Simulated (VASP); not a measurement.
# SeSF (P4/nmm) in VASP: single point with PBE0

Aim: the single point of SeSF with PBE0.

All numbers are computed with VASP 6.6.1; they aren't measurements. Logs are shortened: lines on timing, memory, paths and dates and some standing lists are left out, and cuts for length are marked.

**1. The cell of the first run**

The structure is tetragonal, space group P4/nmm (No. 129). Conventional cell: a = 3.853 Å, b = 3.853 Å, c = 6.773 Å, α = 90.00°, β = 90.00°, γ = 90.00°. Within 3.3 Å of Se (site symmetry 4mm) lie 4 F at 2.48 Å and 5 S at 2.83 to 2.85 Å. F (site symmetry -4m2) has 4 Se at 2.48 Å and 4 F at 2.72 Å and 4 S at 3.07 Å within 3.3 Å. S (site symmetry 4mm) has 5 Se at 2.83 to 2.85 Å and 4 F at 3.07 Å and 4 S at 3.38 Å within 3.7 Å.

**2. Single point, PBE0**

Input file POSCAR:

```
SeSF
1.0
    3.8525980000      0.0000000000      0.0000000000
    0.0000000000      3.8525980000      0.0000000000
    0.0000000000      0.0000000000      6.7733850000
Se F S
2 2 2
Direct
    0.2500000000      0.2500000000      0.2303000000
    0.7500000000      0.7500000000      0.7697000000
    0.7500000000      0.2500000000      0.0000000000
    0.2500000000      0.7500000000      0.0000000000
    0.2500000000      0.2500000000      0.6478000000
    0.7500000000      0.7500000000      0.3522000000
```

Input file INCAR.step1:

```
SYSTEM = SeSF
PREC     = Accurate       ! precision mode
ENCUT    = 520            ! plane-wave cutoff, eV
EDIFF    = 1E-5           ! SCF threshold, eV
ISMEAR   = 0              ! smearing method
SIGMA    = 0.0743         ! smearing width, eV
LREAL    = .False.        ! projectors in reciprocal space
LASPH    = .True.         ! aspherical terms in the spheres
NELM     = 120            ! most SCF steps
ALGO     = Normal         ! electronic algorithm
ISIF     = 2              ! what is computed and relaxed
LWAVE    = .True.         ! write WAVECAR
LCHARG   = .False.        ! write CHGCAR
NBANDS   = 28             ! bands
GGA      = PE             ! functional
GGA_COMPAT= .False.
```

Input file INCAR.step2:

```
SYSTEM = SeSF
PREC     = Accurate       ! precision mode
ENCUT    = 520            ! plane-wave cutoff, eV
EDIFF    = 1E-6           ! SCF threshold, eV
ISMEAR   = 0              ! smearing method
SIGMA    = 0.0743         ! smearing width, eV
LREAL    = .False.        ! projectors in reciprocal space
LASPH    = .True.         ! aspherical terms in the spheres
NELM     = 120            ! most SCF steps
ALGO     = Normal         ! electronic algorithm
ISIF     = 2              ! what is computed and relaxed
LWAVE    = .False.        ! write WAVECAR
LCHARG   = .False.        ! write CHGCAR
GGA      = PE             ! functional
LHFCALC  = .True.         ! exact exchange
AEXX     = 0.25           ! exact-exchange fraction
PRECFOCK = Normal       
NBANDS   = 28             ! bands
ISTART   = 1            
GGA_COMPAT= .False.
```

Input file KPOINTS:

```
regular mesh
0
Gamma
  3 3 2
  0 0 0
```

Potentials or basis: VASP PAW PBE potentials, release 64 (Se, F, S).

Run with:

```bash
$ cat potpaw_PBE.64/Se/POTCAR potpaw_PBE.64/F/POTCAR potpaw_PBE.64/S/POTCAR > POTCAR
$ cp INCAR.step1 INCAR
$ mpirun -np 1 vasp_std > vasp.out
$ cp INCAR.step2 INCAR
$ mpirun -np 1 vasp_std > vasp.out
```

OUTCAR:

```text
SYSTEM = SeSF
   PREC = Accurate
   ENCUT = 520
   EDIFF = 1E-6
   ISMEAR = 0
   LREAL = .False.
   LASPH = .True.
   NELM = 120
   ISIF = 2
   GGA = PE
   LHFCALC = .True.
   AEXX = 0.25
   PRECFOCK = Normal
   ISTART = 1

 ion  position               nearest neighbor table
   1  0.250  0.250  0.230-
   2  0.750  0.750  0.770-
   3  0.750  0.250  0.000-
   4  0.250  0.750  0.000-
   5  0.250  0.250  0.648-
   6  0.750  0.750  0.352-

  LATTYP: Found a simple tetragonal cell.
 ALAT       =     3.8525980000
 C/A-ratio  =     1.7581343810

  Lattice vectors:

 A1 = (   3.8525980000,   0.0000000000,   0.0000000000)
 A2 = (   0.0000000000,   3.8525980000,   0.0000000000)
 A3 = (   0.0000000000,   0.0000000000,   6.7733850000)

Analysis of symmetry for initial positions (statically):
=====================================================================
 Subroutine PRICEL returns:
 Original cell was already a primitive cell.

 Routine SETGRP: Setting up the symmetry group for a
 simple tetragonal supercell.

 Subroutine GETGRP returns: Found 16 space group operations
 (whereof  4 operations were pure point group operations)
 out of a pool of 16 trial point group operations.

The static configuration has the point symmetry C_2h.
 The point group associated with its full space group is D_4h.

Analysis of symmetry for dynamics (positions and initial velocities):
=====================================================================
 Subroutine PRICEL returns:
 Original cell was already a primitive cell.

 Routine SETGRP: Setting up the symmetry group for a
 simple tetragonal supercell.

 Subroutine GETGRP returns: Found 16 space group operations
 (whereof  4 operations were pure point group operations)
 out of a pool of 16 trial point group operations.

The dynamic configuration has the point symmetry C_2h.
 The point group associated with its full space group is D_4h.

 Subroutine INISYM returns: Found 16 space group operations
 (whereof  4 operations are pure point group operations),
 and found     1 'primitive' translations

----------------------------------------------------------------------------------------

                                     Primitive cell

  volume of cell :     100.5340

  direct lattice vectors                    reciprocal lattice vectors
     3.852598000  0.000000000  0.000000000     0.259565104  0.000000000  0.000000000
     0.000000000  3.852598000  0.000000000     0.000000000  0.259565104  0.000000000
     0.000000000  0.000000000  6.773385000     0.000000000  0.000000000  0.147636669

  length of vectors
     3.852598000  3.852598000  6.773385000     0.259565104  0.259565104  0.147636669

  position of ions in fractional coordinates (direct lattice)
     0.250000000  0.250000000  0.230300000
     0.750000000  0.750000000  0.769700000
     0.750000000  0.250000000  0.000000000
     0.250000000  0.750000000  0.000000000
     0.250000000  0.250000000  0.647800000
     0.750000000  0.750000000  0.352200000

  ion indices of the primitive-cell ions
   primitive index   ion index
                 1           1
                 2           2
                 3           3
                 4           4
                 5           5
                 6           6

----------------------------------------------------------------------------------------

 KPOINTS: regular mesh

Automatic generation of k-mesh.
 Grid dimensions read from file:
 generate k-points for:    3    3    2

 Generating k-lattice:

  Cartesian coordinates                     Fractional coordinates (reciprocal lattice)
     0.086521701  0.000000000  0.000000000     0.333333333  0.000000000  0.000000000
     0.000000000  0.086521701  0.000000000     0.000000000  0.333333333  0.000000000
     0.000000000  0.000000000  0.073818335     0.000000000  0.000000000  0.500000000

  Length of vectors
     0.086521701  0.086521701  0.073818335

  Shift w.r.t. Gamma in fractional coordinates (k-lattice)
     0.000000000  0.000000000  0.000000000

 Subroutine IBZKPT returns following result:
 ===========================================

 Found      6 irreducible k-points:

 Following reciprocal coordinates:
            Coordinates               Weight
  0.000000  0.000000  0.000000      1.000000
  0.333333  0.000000  0.000000      4.000000
  0.333333  0.333333  0.000000      4.000000
  0.000000  0.000000  0.500000      1.000000
  0.333333  0.000000  0.500000      4.000000
  0.333333  0.333333  0.500000      4.000000
   k-points           NKPTS =      6   k-points in BZ     NKDIM =     18   number of bands    NBANDS=     28
   number of dos      NEDOS =    301   number of ions     NIONS =      6
   total plane-waves  NPLWV =  45000
   dimension x,y,z NGX =    30 NGY =   30 NGZ =   50
   dimension x,y,z NGXF=    60 NGYF=   60 NGZF=  100
   ions per type =               2   2   2
   NGX,Y,Z   is equivalent  to a cutoff of  12.95, 12.95, 12.27 a.u.
   NGXF,Y,Z  is equivalent  to a cutoff of  25.89, 25.89, 24.54 a.u.
 SYSTEM =  SeSF
   PREC   = accura    normal or accurate (medium, high low for compatibility)
   ISTART =      1    job   : 0-new  1-cont  2-samecut
   ICHARG =      0    charge: 1-file 2-atom 10-const
   ISPIN  =      1    spin polarized calculation?
   LNONCOLLINEAR =      F non collinear calculations
   LSORBIT =      F    spin-orbit coupling
   LASPH  =      T    aspherical Exc in radial PAW
   ENCUT  =  520.0 eV  38.22 Ry    6.18 a.u.   7.16  7.16 12.59*2*pi/ulx,y,z
   NELM   =    120;   NELMIN=  2; NELMDL=  0     # of ELM steps
   EDIFF  = 0.1E-05   stopping-criterion for ELM
   LREAL  =      F    real-space projection
   EDIFFG = 0.1E-04   stopping-criterion for IOM
   NSW    =      0    number of steps for IOM
   IBRION =     -1    ionic relax: 0-MD 1-quasi-New 2-CG
   NFREE  =      0    steps in history (QN), initial steepest desc. (CG)
   ISIF   =      2    stress and relaxation
   ISYM   =      3    0-nonsym 1-usesym 2-fastsym
   POTIM  = 0.5000    time-step for ionic-motion
   TEBEG  =    0.0;   TEEND  =   0.0 temperature during run
   PSTRESS=    0.0 pullay stress
   NELECT =      38.0000    total number of electrons
   NUPDOWN=      -1.0000    fix difference up-down
   EMIN   =  10.00;   EMAX   =-10.00  energy-range for DOS
   EFERMI =   0.00;   METHOD = LEGACY
   ISMEAR =     0;   SIGMA  =   0.07  broadening in eV -4-tet -1-fermi 0-gaus
   EFERMI_NEDOS =   21; number of points for ismear=-14 and -15
   IALGO  =     38    algorithm
   IMIX   =      1    mixing-type and parameters
     AMIX     =   0.40;   BMIX     =  1.00
     AMIX_MAG =   1.60;   BMIX_MAG =  1.00
  volume/ion in A,a.u.               =      16.76       113.07
  Fermi-wavevector in a.u.,A,eV,Ry     =   1.183673  2.236817 19.062866  1.401081
  Thomas-Fermi vector in A             =   2.319902
   LORBIT       =      0    0 simple, 1 ext, 2 COOP (PROOUT), +10 PAW based schemes
   GGA     = PE    functional components
   LHFCALC =     T    Hartree Fock is set to
   PRECFOCK=normal    Normal, Fast or Accurate (Low or Medium for compatibility)
   ENCUT4O =  -1.0   cutoff for four orbital integrals eV
   NKREDX  =     1    reduce k-point grid by
   NKREDY  =     1    reduce k-point grid by
   NKREDZ  =     1    reduce k-point grid by
   AEXX    =    0.2500 exact exchange contribution
   HFSCREEN=    0.0000 screening length (either q_TF or 0.3 A-1)
   HFSCREENC=   0.0000 screening length for correlation (either q_TF or 0.3 A-1)
   ENCUTFOCK=  -1.0 apply spherical cutoff to Coloumb kernel
   IVDW    =     0    specifies the selected vdW correction
   LEPSILON=     F    determine dielectric tensor
   LRPA    =     F    only Hartree local field effects (RPA)
 non-spin polarized calculation
 Gauss-broadening in eV      SIGMA  =   0.07
  energy-cutoff  :      520.00
  volume of cell :      100.53
 maximum number of plane-waves:      2720
 NGX is ok and might be reduce to    30
  NGX = 24; NGY = 24; NGZ = 40

 number of electron      38.0000015 magnetization

 Free energy of the ion-electron system (eV)
  ---------------------------------------------------
  ext. energy  EPLUGINS =         0.00000000
  ---------------------------------------------------
  free energy    TOTEN  =       -26.54570049 eV

  energy without entropy =      -26.53828033  energy(sigma->0) =      -26.54199041

 E-fermi :   3.8143     XC(G=0):  -8.0739

 val. band max:        3.3551030490   @ k =   0.0000   0.0000   0.5000
 cond. band min:       3.8497343131   @ k =   0.3333   0.3333   0.5000
 fundamental gap:      0.4946312641
 Fermi energy:         3.8142979477

 k-point     1 :       0.0000    0.0000    0.0000
  band No.  band energies     occupation
      1     -21.9072      2.00000
      2     -21.1045      2.00000
      3     -13.3454      2.00000
      4     -12.5508      2.00000
      5      -9.0626      2.00000
      6      -8.4853      2.00000
[... 20 lines left out ...]
     27      13.8998      0.00000
     28      14.4828      0.00000

 k-point     2 :       0.3333    0.0000    0.0000
  band No.  band energies     occupation
      1     -21.6880      2.00000
      2     -21.2837      2.00000
      3     -12.6150      2.00000
      4     -11.8766      2.00000
      5     -10.3451      2.00000
      6      -9.6166      2.00000
[... 20 lines left out ...]
     27      13.4415      0.00000
     28      13.8966      0.00000

 k-point     3 :       0.3333    0.3333    0.0000
  band No.  band energies     occupation
      1     -21.5555      2.00000
      2     -21.3515      2.00000
      3     -12.1200      2.00000
      4     -11.5855      2.00000
      5     -10.3769      2.00000
      6      -9.8226      2.00000
[... 20 lines left out ...]
     27      14.6764      0.00000
     28      15.0434      0.00000

 k-point     4 :       0.0000    0.0000    0.5000
  band No.  band energies     occupation
      1     -21.9055      2.00000
      2     -21.1044      2.00000
      3     -13.6327      2.00000
      4     -12.0904      2.00000
      5      -8.9461      2.00000
      6      -8.8503      2.00000
[... 20 lines left out ...]
     27      14.0761      0.00000
     28      14.6465      0.00000

 k-point     5 :       0.3333    0.0000    0.5000
  band No.  band energies     occupation
      1     -21.6869      2.00000
      2     -21.2837      2.00000
      3     -12.7981      2.00000
      4     -11.5924      2.00000
      5     -10.3116      2.00000
      6      -9.7662      2.00000
[... 20 lines left out ...]
     27      13.9077      0.00000
     28      14.0668      0.00000

 k-point     6 :       0.3333    0.3333    0.5000
  band No.  band energies     occupation
      1     -21.5549      2.00000
      2     -21.3515      2.00000
      3     -12.1842      2.00000
      4     -11.4334      2.00000
      5     -10.3513      2.00000
      6     -10.0309      2.00000
[... 20 lines left out ...]
     27      15.3063      0.00000
     28      15.7813      0.00000

------------------------ aborting loop because EDIFF is reached ----------------------------------------

  FORCE on cell =-STRESS in cart. coord.  units (eV):
  Direction    XX          YY          ZZ          XY          YZ          ZX
  --------------------------------------------------------------------------------------
  -------------------------------------------------------------------------------------
  Total       -7.2599188     -7.2599188     -9.5975458      0.0000000     -0.0000000     -0.0000000
  in kB     -115.6988904   -115.6988904   -152.9528681      0.0000000     -0.0000000     -0.0000000
  external PRESSURE =    -128.1168830 kB  Pullay stress =       0.0000000 kB

 VOLUME and BASIS-vectors are now :
 -----------------------------------------------------------------------------
  energy-cutoff  :      520.00
  volume of cell :      100.53
      direct lattice vectors                 reciprocal lattice vectors
     3.852598000  0.000000000  0.000000000     0.259565104  0.000000000  0.000000000
     0.000000000  3.852598000  0.000000000     0.000000000  0.259565104  0.000000000
     0.000000000  0.000000000  6.773385000     0.000000000  0.000000000  0.147636669

 POSITION                                       TOTAL-FORCE (eV/Angst)
 -----------------------------------------------------------------------------------
      0.96315      0.96315      1.55991        -0.000000     -0.000000      2.878814
      2.88945      2.88945      5.21347         0.000000      0.000000     -2.878814
      2.88945      0.96315      0.00000        -0.000000     -0.000000      0.000000
      0.96315      2.88945      0.00000        -0.000000      0.000000      0.000000
      0.96315      0.96315      4.38780        -0.000000     -0.000000     -0.587532
      2.88945      2.88945      2.38559        -0.000000      0.000000      0.587532
 -----------------------------------------------------------------------------------
    total drift:                               -0.000000      0.000000     -0.000004

  FREE ENERGIE OF THE ION-ELECTRON SYSTEM (eV)
  ---------------------------------------------------
  free  energy   TOTEN  =       -26.5457004921 eV

  energy  without entropy=      -26.5382803337  energy(sigma->0) =      -26.54199041
```

It took 11 min on 1 thread of Intel Xeon 8481C, shared host; peak memory 0.23 GiB.

Results:

| Quantity | Value |
| --- | --- |
| Free energy | -26.5457 eV |
| Pressure | -12.8 GPa |
| Largest force | 2.879 eV/Å |
| Band gap on the k mesh | zero (bands 19 and 20 overlap by 1.98 eV) |

Forces in eV/Å, atoms in the order of the input:
```
Se   0.000  0.000  2.879
Se   0.000  0.000 -2.879
F    0.000  0.000  0.000
F    0.000  0.000  0.000
S    0.000  0.000 -0.588
S    0.000  0.000  0.588
```

Levels at points of the mesh, in eV from the Fermi level:
```csv
k point,band 15,band 16,band 17,band 18,band 19,band 20,band 21,band 22
"(0.00, 0.00, 0.00)",-4.12,-3.62,-3.62,-2.92,1.21,1.73,2.19,2.19
"(0.00, 0.00, 0.50)",-3.06,-2.97,-2.93,-2.93,-0.46,1.02,2.32,2.32
```

Caveat: the k points lie up to 0.54 Å⁻¹ apart, too coarse for converged energies and pressures of a metal; the PAW data sets were made with another functional, which shifts forces and pressure a little.

The gap in the log of VASP goes by the Fermi energy; the results here count the filled bands.